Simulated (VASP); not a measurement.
VASP ran on this input.

File KPOINTS:
```
Automatic mesh
0
Gamma
7 7 7
0 0 0
```

File POSCAR:
```
Ni3Si
1
    3.5802000000     0.0000000000     0.0000000000
    0.0000000000     3.5802000000     0.0000000000
    0.0000000000     0.0000000000     3.5802000000
Si Ni
1 3
Direct
  0.0000000000   0.0000000000   0.0000000000
  0.0000000000   0.5000000000   0.5000000000
  0.5000000000   0.0000000000   0.5000000000
  0.5000000000   0.5000000000   0.0000000000
```

INCAR:
```
SYSTEM = Ni3Si
PREC = Accurate
ENCUT = 180
EDIFF = 1E-6
NELM = 100
ALGO = Normal
LREAL = .FALSE.
LASPH = .TRUE.
ISMEAR = 1
SIGMA = 0.1
GGA = PE
LMAXMIX = 4
LWAVE = .FALSE.
LCHARG = .FALSE.
ISIF = 3
IBRION = 2
NSW = 40
EDIFFG = -0.01
```

POTCAR, in this order: Si Ni (PBE.64 set). Program: vasp_std.

**Question.** What happens when VASP runs on this input?

**Answer.** There is a fault: ENCUT is too low for a cell relaxation, so Pulay stress biases the volume. VASP stops with an error: Orbital orthonormalization failed in the inversion of matrix LAPACK: Routine ZPOTRF failed! kpoint: 1 spin: 1 Possible solutions for this issue are: - Please check whether the atoms are too close to each other. - Decreasing POTIM might help during relaxations or MDs. - Deleting CHGCAR or WAVECAR if incompatible with the structure. - Try calculating without symmetrizing (ISYM = 0 or ISYM = -1). ----> I REFUSE TO CONTINUE WITH THIS SICK JOB ... BYE!!! <----

standard output:
```
 POSCAR found type information on POSCAR SiNi
 POSCAR found :  2 types and       4 ions
 Reading from existing POTCAR
 Reading from existing POTCAR
 LDA part: xc-table for (Slater+PW92), standard interpolation
 POSCAR, INCAR and KPOINTS ok, starting setup
 WAVECAR not read
 entering main loop
       N       E                     dE             d eps       ncg     rms          rms(c)
DAV:   1     0.824758316317E+02    0.82476E+02   -0.83643E+03   840   0.792E+02
DAV:   2    -0.235024915638E+02   -0.10598E+03   -0.10036E+03   840   0.199E+02
DAV:   3    -0.265518419071E+02   -0.30494E+01   -0.29889E+01   960   0.388E+01
DAV:   4    -0.265791246002E+02   -0.27283E-01   -0.27279E-01   875   0.354E+00
DAV:   5    -0.265794285288E+02   -0.30393E-03   -0.30386E-03   995   0.358E-01    0.254E+01
DAV:   6    -0.252685105203E+02    0.13109E+01   -0.88768E+01   895   0.963E+01    0.163E+01
DAV:   7    -0.200943180529E+02    0.51742E+01   -0.18365E+01   903   0.460E+01    0.469E+00
DAV:   8    -0.200848656863E+02    0.94524E-02   -0.10263E+00   885   0.545E+00    0.905E-01
DAV:   9    -0.200835289209E+02    0.13368E-02   -0.10840E-02   900   0.874E-01    0.508E-01
DAV:  10    -0.200836980492E+02   -0.16913E-03   -0.30390E-03   880   0.424E-01    0.106E-01
DAV:  11    -0.200836649898E+02    0.33059E-04   -0.50808E-04   935   0.210E-01    0.403E-02
DAV:  12    -0.200836496873E+02    0.15302E-04   -0.63499E-05   900   0.856E-02    0.643E-03
DAV:  13    -0.200836460664E+02    0.36209E-05   -0.22267E-06   692   0.132E-02    0.180E-03
DAV:  14    -0.200836457516E+02    0.31472E-06   -0.20997E-07   470   0.419E-03
   1 F= -.20083646E+02 E0= -.20084425E+02  d E =-.200836E+02
 curvature:   0.00 expect dE= 0.000E+00 dE for cont linesearch  0.000E+00
 trial: gam= 0.00000 g(F)=  0.000E+00 g(S)=  0.996E+02 ort = 0.000E+00 (trialstep = 0.100E+01)
 search vector abs. value=  0.996E+02
 bond charge predicted

 -----------------------------------------------------------------------------
|                                                                             |
|     EEEEEEE  RRRRRR   RRRRRR   OOOOOOO  RRRRRR      ###     ###     ###     |
|     E        R     R  R     R  O     O  R     R     ###     ###     ###     |
|     E        R     R  R     R  O     O  R     R     ###     ###     ###     |
|     EEEEE    RRRRRR   RRRRRR   O     O  RRRRRR       #       #       #      |
|     E        R   R    R   R    O     O  R   R                               |
|     E        R    R   R    R   O     O  R    R      ###     ###     ###     |
|     EEEEEEE  R     R  R     R  OOOOOOO  R     R     ###     ###     ###     |
|                                                                             |
|     Orbital orthonormalization failed in the inversion of matrix            |
|     LAPACK: Routine ZPOTRF failed! kpoint: 1 spin: 1                        |
|                                                                             |
|     Possible solutions for this issue are:                                  |
|     - Please check whether the atoms are too close to each other.           |
|     - Decreasing POTIM might help during relaxations or MDs.                |
|     - Deleting CHGCAR or WAVECAR if incompatible with the structure.        |
|     - Try calculating without symmetrizing (ISYM = 0 or ISYM = -1).         |
|                                                                             |
|       ---->  I REFUSE TO CONTINUE WITH THIS SICK JOB ... BYE!!! <----       |
|                                                                             |
 -----------------------------------------------------------------------------
```

To mend it, set ENCUT = 400.

The mended run (PBE GGA, plane waves, VASP's PBE PAW potentials (set 64)) converges, and its OSZICAR ends with
```
   3 F= -.23696730E+02 E0= -.23698041E+02  d E =-.113511E+00
```

The compound is Ni3Si in the L1_2 structure. The failed run stopped before it had relaxed the cell; the mended run relaxed it from a = 3.580 Å to 3.505 Å, in the plane-wave basis of the starting cell. The run is not spin-polarised, so no magnetic state was tried.
